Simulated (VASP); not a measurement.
All values below come from AM05 GGA, VASP's PBE PAW potentials (set 64) (plane waves; VASP).

The input files of a VASP run:

**KPOINTS**
```
Automatic mesh
0
Gamma
8 8 6
0 0 0
```

File POSCAR:
```
PtTe2
1
    2.0141373809    -3.4885879004     0.0000000000
    2.0141373809     3.4885879004     0.0000000000
    0.0000000000     0.0000000000     5.2113073751
Te Pt
2 1
Direct
  0.3333330000   0.6666670000   0.2580633560
  0.6666670000   0.3333330000   0.7419366440
  0.0000000000   0.0000000000   0.0000000000
```

### INCAR
```
! general
SYSTEM  = PtTe2
PREC    = Accurate
ENCUT   = 520
LREAL   = F
LASPH   = T

! electronic loop
EDIFF   = 1E-6
NELM    = 100
ALGO    = Normal
LMAXMIX = 6

! smearing
ISMEAR  = 1
SIGMA   = 0.1

! functional
GGA     = AM

! ions
IBRION  = 2
NSW     = 60
ISIF    = 3
EDIFFG  = -0.02

! output
LWAVE   = F
LCHARG  = F
```

POTCAR, in this order: Te Pt (PBE.64 set). Program: vasp_std.

Output of the run:

**OSZICAR**
```
       N       E                     dE             d eps       ncg     rms          rms(c)
DAV:   1     0.110976359703E+03    0.11098E+03   -0.95329E+03  1516   0.125E+03
DAV:   2    -0.101189496949E+02   -0.12110E+03   -0.11841E+03  1948   0.219E+02
DAV:   3    -0.147109274355E+02   -0.45920E+01   -0.45528E+01  1836   0.458E+01
DAV:   4    -0.147700989429E+02   -0.59172E-01   -0.59061E-01  1914   0.560E+00
DAV:   5    -0.147712961889E+02   -0.11972E-02   -0.11972E-02  1815   0.697E-01    0.139E+01
DAV:   6    -0.144851695477E+02    0.28613E+00   -0.24803E+00  1549   0.145E+01    0.921E+00
DAV:   7    -0.143757194164E+02    0.10945E+00   -0.62823E-01  1549   0.810E+00    0.382E+00
DAV:   8    -0.143473468836E+02    0.28373E-01   -0.73794E-02  1598   0.240E+00    0.100E+00
DAV:   9    -0.143454593086E+02    0.18876E-02   -0.96271E-03  1745   0.887E-01    0.440E-01
DAV:  10    -0.143455261737E+02   -0.66865E-04   -0.13239E-03  1718   0.266E-01    0.831E-02
DAV:  11    -0.143455063969E+02    0.19777E-04   -0.20581E-04  1794   0.120E-01    0.450E-02
DAV:  12    -0.143455123169E+02   -0.59200E-05   -0.13268E-05  1668   0.260E-02    0.344E-02
DAV:  13    -0.143455128776E+02   -0.56078E-06   -0.59300E-06  1661   0.190E-02
   1 F= -.14345513E+02 E0= -.14345700E+02  d E =-.143455E+02
       N       E                     dE             d eps       ncg     rms          rms(c)
DAV:   1    -0.143499338685E+02   -0.44216E-02   -0.18935E-01  1605   0.326E+00    0.510E-01
DAV:   2    -0.143472925386E+02    0.26413E-02   -0.13849E-02  1682   0.108E+00    0.198E-01
DAV:   3    -0.143466042436E+02    0.68829E-03   -0.18144E-03  1675   0.403E-01    0.162E-01
DAV:   4    -0.143464382010E+02    0.16604E-03   -0.38204E-04  1731   0.147E-01    0.568E-02
DAV:   5    -0.143463974411E+02    0.40760E-04   -0.94699E-05  1773   0.675E-02    0.301E-02
DAV:   6    -0.143463977180E+02   -0.27688E-06   -0.14962E-05  1542   0.275E-02    0.235E-02
DAV:   7    -0.143463978563E+02   -0.13831E-06   -0.99415E-07   799   0.982E-03
   2 F= -.14346398E+02 E0= -.14346582E+02  d E =-.884979E-03
       N       E                     dE             d eps       ncg     rms          rms(c)
DAV:   1    -0.143465748957E+02   -0.17718E-03   -0.70820E-03  1605   0.631E-01    0.979E-02
DAV:   2    -0.143464783091E+02    0.96587E-04   -0.51237E-04  1682   0.208E-01    0.383E-02
DAV:   3    -0.143464531789E+02    0.25130E-04   -0.66534E-05  1689   0.772E-02    0.318E-02
DAV:   4    -0.143464475803E+02    0.55986E-05   -0.14004E-05  1724   0.281E-02    0.110E-02
DAV:   5    -0.143464463075E+02    0.12728E-05   -0.34901E-06  1475   0.130E-02    0.549E-03
DAV:   6    -0.143464462683E+02    0.39248E-07   -0.53359E-07   757   0.531E-03
   3 F= -.14346446E+02 E0= -.14346631E+02  d E =-.933391E-03
       N       E                     dE             d eps       ncg     rms          rms(c)
DAV:   1    -0.143502384682E+02   -0.37922E-02   -0.10499E-01  1535   0.245E+00    0.354E-01
DAV:   2    -0.143480246404E+02    0.22138E-02   -0.13942E-02  1542   0.116E+00    0.218E-01
DAV:   3    -0.143475474069E+02    0.47723E-03   -0.12466E-03  1626   0.365E-01    0.671E-02
DAV:   4    -0.143474286442E+02    0.11876E-03   -0.57388E-04  1703   0.147E-01    0.638E-02
DAV:   5    -0.143474233700E+02    0.52742E-05   -0.34139E-05  1773   0.500E-02    0.683E-02
DAV:   6    -0.143474231287E+02    0.24126E-06   -0.22017E-06  1263   0.120E-02
   4 F= -.14347423E+02 E0= -.14347621E+02  d E =-.976860E-03
       N       E                     dE             d eps       ncg     rms          rms(c)
DAV:   1    -0.143629632039E+02   -0.15540E-01   -0.55109E-01  1528   0.562E+00    0.816E-01
DAV:   2    -0.143513798418E+02    0.11583E-01   -0.76251E-02  1542   0.269E+00    0.511E-01
DAV:   3    -0.143487201853E+02    0.26597E-02   -0.70028E-03  1640   0.868E-01    0.155E-01
DAV:   4    -0.143480972628E+02    0.62292E-03   -0.31065E-03  1689   0.344E-01    0.145E-01
DAV:   5    -0.143480632973E+02    0.33966E-04   -0.19223E-04  1787   0.120E-01    0.158E-01
DAV:   6    -0.143480651039E+02   -0.18066E-05   -0.12086E-05  1584   0.277E-02    0.858E-02
DAV:   7    -0.143480548755E+02    0.10228E-04   -0.32991E-05  1682   0.493E-02    0.109E-02
DAV:   8    -0.143480551716E+02   -0.29601E-06   -0.22851E-06  1263   0.113E-02
   5 F= -.14348055E+02 E0= -.14348273E+02  d E =-.160890E-02
       N       E                     dE             d eps       ncg     rms          rms(c)
DAV:   1    -0.143486919533E+02   -0.63708E-03   -0.21553E-02  1528   0.111E+00    0.160E-01
DAV:   2    -0.143482331547E+02    0.45880E-03   -0.28514E-03  1542   0.524E-01    0.100E-01
DAV:   3    -0.143481377436E+02    0.95411E-04   -0.25415E-04  1668   0.163E-01    0.300E-02
DAV:   4    -0.143481120482E+02    0.25695E-04   -0.11179E-04  1675   0.647E-02    0.286E-02
DAV:   5    -0.143481112067E+02    0.84149E-06   -0.68047E-06  1780   0.219E-02
   6 F= -.14348111E+02 E0= -.14348327E+02  d E =-.166494E-02
       N       E                     dE             d eps       ncg     rms          rms(c)
DAV:   1    -0.143486407347E+02   -0.52869E-03   -0.11816E-02  1507   0.819E-01    0.120E-01
DAV:   2    -0.143484442150E+02    0.19652E-03   -0.16932E-03  1570   0.409E-01    0.553E-02
DAV:   3    -0.143483944685E+02    0.49747E-04   -0.14454E-04  1717   0.124E-01    0.276E-02
DAV:   4    -0.143483859198E+02    0.85487E-05   -0.34908E-05  1626   0.318E-02    0.108E-02
DAV:   5    -0.143483842905E+02    0.16293E-05   -0.67334E-06  1598   0.203E-02    0.177E-02
DAV:   6    -0.143483841594E+02    0.13108E-06   -0.65831E-07   778   0.739E-03
   7 F= -.14348384E+02 E0= -.14348622E+02  d E =-.272953E-03
       N       E                     dE             d eps       ncg     rms          rms(c)
DAV:   1    -0.143510677499E+02   -0.26835E-02   -0.10716E-01  1514   0.247E+00    0.342E-01
DAV:   2    -0.143492196034E+02    0.18481E-02   -0.16406E-02  1563   0.127E+00    0.198E-01
DAV:   3    -0.143487431705E+02    0.47643E-03   -0.13917E-03  1724   0.387E-01    0.672E-02
DAV:   4    -0.143486646386E+02    0.78532E-04   -0.32393E-04  1626   0.988E-02    0.400E-02
DAV:   5    -0.143486499596E+02    0.14679E-04   -0.64968E-05  1717   0.601E-02    0.609E-02
DAV:   6    -0.143486516896E+02   -0.17300E-05   -0.71119E-06  1620   0.228E-02    0.304E-02
DAV:   7    -0.143486495024E+02    0.21873E-05   -0.31215E-06  1246   0.171E-02    0.153E-02
DAV:   8    -0.143486491186E+02    0.38372E-06   -0.67599E-07   757   0.521E-03
   8 F= -.14348649E+02 E0= -.14348927E+02  d E =-.537912E-03
```

File OUTCAR:
```
------------------------ aborting loop because EDIFF is reached ----------------------------------------
  FORCE on cell =-STRESS in cart. coord.  units (eV):
  Direction    XX          YY          ZZ          XY          YZ          ZX
  --------------------------------------------------------------------------------------
  Total        0.0340422      0.0340422      0.0307606     -0.0000000      0.0000000     -0.0000000
  in kB        0.7521416      0.7521414      0.6796363     -0.0000000      0.0000000     -0.0000000
  external PRESSURE =       0.7279731 kB  Pullay stress =       0.0000000 kB
  volume of cell :       72.52
      direct lattice vectors                 reciprocal lattice vectors
     2.020921060 -3.500337574  0.000000000     0.247411940 -0.142843366  0.000000000
     2.020921060  3.500337574 -0.000000000     0.247411940  0.142843366 -0.000000000
    -0.000000000  0.000000000  5.125537509    -0.000000000  0.000000000  0.195101489
  FREE ENERGIE OF THE ION-ELECTRON SYSTEM (eV)
  ---------------------------------------------------
  free  energy   TOTEN  =       -14.3486491186 eV

  energy  without entropy=      -14.3494820413  energy(sigma->0) =      -14.34892676

 reached required accuracy - stopping structural energy minimisation
```
(Selected blocks of OUTCAR.)

### CONTCAR
```
PtTe2
   1.00000000000000
     2.0209210601340879   -3.5003375737231233    0.0000000000000001
     2.0209210601340879    3.5003375737231233   -0.0000000000000000
    -0.0000000000000001    0.0000000000000001    5.1255375088998498
  Te              Pt
     2     1
Direct
     0.3333330000000032    0.6666669999999968    0.2612116150946528
     0.6666669999999968    0.3333330000000032    0.7387883849053472
     0.0000000000000000    0.0000000000000000    0.0000000000000000
```

The compound is PtTe2 in the 1T layered structure. This run relaxes it. Symmetry was kept, so distortions that lower it aren't found. The start is the result of an earlier pass.
